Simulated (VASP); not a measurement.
Method: LDA (Ceperley-Alder, Perdew-Zunger), VASP's LDA PAW potentials (set 64) (plane waves; VASP).

The input files of a VASP run:

### INCAR
```
SYSTEM = HfTe2
PREC = Accurate; ENCUT = 400; LREAL = .FALSE.
LASPH = .TRUE.; ICHARG = 11
EDIFF = 1E-7; NELM = 100; ALGO = Normal
LMAXMIX = 6
ISMEAR = 0; SIGMA = 0.05
LWAVE = .FALSE.; LCHARG = .FALSE.; LORBIT = 11
```

KPOINTS:
```
k-points along high-symmetry lines
10
Line-mode
Reciprocal
  0.000000   0.000000   0.000000 ! GAMMA
  0.500000   0.000000   0.000000 ! M

  0.500000   0.000000   0.000000 ! M
  0.333333   0.333333   0.000000 ! K

  0.333333   0.333333   0.000000 ! K
  0.000000   0.000000   0.000000 ! GAMMA

  0.000000   0.000000   0.000000 ! GAMMA
  0.000000   0.000000   0.500000 ! A

  0.000000   0.000000   0.500000 ! A
  0.500000   0.000000   0.500000 ! L

  0.500000   0.000000   0.500000 ! L
  0.333333   0.333333   0.500000 ! H

  0.333333   0.333333   0.500000 ! H
  0.000000   0.000000   0.500000 ! A

  0.500000   0.000000   0.500000 ! L
  0.500000   0.000000   0.000000 ! M

  0.333333   0.333333   0.500000 ! H
  0.333333   0.333333   0.000000 ! K
```

**POSCAR**
```
HfTe2
6.47860
  0.5932366669   0.0000000000   0.0000000000
 -0.2966183335   0.5137580484   0.0000000000
  0.0000000000   0.0000000000   1.0000000062
Hf Te
1 2
Direct
  0.0000000000   0.0000000000   0.0000000000
  0.3333330000   0.6666670000   0.2728846793
  0.6666670000   0.3333330000   0.7271153207
```

POTCAR, in this order: Hf_pv Te (LDA.64 set). Program: vasp_std. Read from the step before: CHGCAR.

The resulting files:

**OSZICAR**
```
       N       E                     dE             d eps       ncg     rms          rms(c)
DAV:   1     0.637632115353E+02    0.63763E+02   -0.91925E+03  3044   0.102E+03
DAV:   2    -0.164663977716E+02   -0.80230E+02   -0.78685E+02  3709   0.198E+02
DAV:   3    -0.197825930572E+02   -0.33162E+01   -0.32627E+01  3570   0.359E+01
DAV:   4    -0.198456797169E+02   -0.63087E-01   -0.62967E-01  4027   0.537E+00
DAV:   5    -0.198464679077E+02   -0.78819E-03   -0.78815E-03  3611   0.501E-01
DAV:   6    -0.198464999700E+02   -0.32062E-04   -0.32063E-04  4114   0.825E-02
DAV:   7    -0.198465009256E+02   -0.95553E-06   -0.95530E-06  3398   0.105E-02
DAV:   8    -0.198465009698E+02   -0.44243E-07   -0.44383E-07  3008   0.202E-03
   1 F= -.19846501E+02 E0= -.19845140E+02  d E =-.272121E-02
```

File OUTCAR:
```
 val. band max:        6.5333208336   @ k =   0.0000   0.0000   0.4444

 cond. band min:       6.5656684801   @ k =   0.0000   0.0000   0.3889



 k-point     1 :       0.0000    0.0000    0.0000
  band No.  band energies     occupation
      1     -24.9052      2.00000
      2     -24.8873      2.00000
      3     -24.8873      2.00000
      4      -6.4279      2.00000
      5      -4.6431      2.00000
      6       0.4808      2.00000
      7       4.1458      2.00000
      8       4.1458      2.00000
      9       6.6882      0.00049
     10       6.8703      0.00000
     11       6.9213      0.00000
     12       6.9213      0.00000
     13       7.2004      0.00000
     14       7.2004      0.00000
     15      10.1263      0.00000

 k-point     2 :       0.0556    0.0000    0.0000
  band No.  band energies     occupation
      1     -24.9045      2.00000
      2     -24.8904      2.00000
      3     -24.8880      2.00000
      4      -6.3914      2.00000
      5      -4.6344      2.00000
      6       0.5284      2.00000
      7       4.0559      2.00000
      8       4.1575      2.00000
      9       6.3503      2.00000
     10       6.6109      0.19348
     11       6.6543      0.01146
     12       6.9307      0.00000
     13       7.4260      0.00000
     14       7.4869      0.00000
     15       9.9611      0.00000

 k-point     3 :       0.1111    0.0000    0.0000
  band No.  band energies     occupation
      1     -24.9025      2.00000
      2     -24.8993      2.00000
      3     -24.8900      2.00000
      4      -6.2834      2.00000
      5      -4.6095      2.00000
      6       0.6696      2.00000
      7       3.8223      2.00000
      8       4.1885      2.00000
      9       5.5258      2.00000
     10       6.2047      2.00000
     11       6.5005      1.93154
     12       6.8731      0.00000
     13       7.6125      0.00000
     14       7.8145      0.00000
     15       9.9039      0.00000

...
```

The density is held fixed in this step, so its total energy and stress have no physical meaning. Unless said otherwise, spin-orbit coupling is left out, though it shifts the bands of the heavy elements here.

The structure comes from a computed database's HfTe2 entry (P-3m1); how it stands against other phases isn't given here. It was relaxed first, which changed the volume by -15 %.
